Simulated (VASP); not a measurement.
Here is the system:

```
InP
1.0
    4.20384     0.00000     0.00000
   -2.10192     3.64063     0.00000
    0.00000     0.00000     6.90071
In P
2 2
Direct
  0.66667   0.33333   0.50006
  0.33333   0.66667   0.00006
  0.66667   0.33333   0.87494
  0.33333   0.66667   0.37494
```

All values below come from PBE GGA, VASP's PBE PAW potentials (set 64) (plane waves; VASP). Settings: 400 eV cut-off, 6×6×3 Γ-centred mesh, Gaussian smearing of 0.050 eV, potentials In_d P.

Task: Estimate the energy per atom (σ→0).

Result: 
The energy per atom (σ→0) is -4194 meV/atom.

The absolute energy has meaning only against runs of the same code, potentials and settings.

The structure comes from a computed database's InP entry (P6_3mc); how it stands against other phases isn't given here. It was relaxed first.
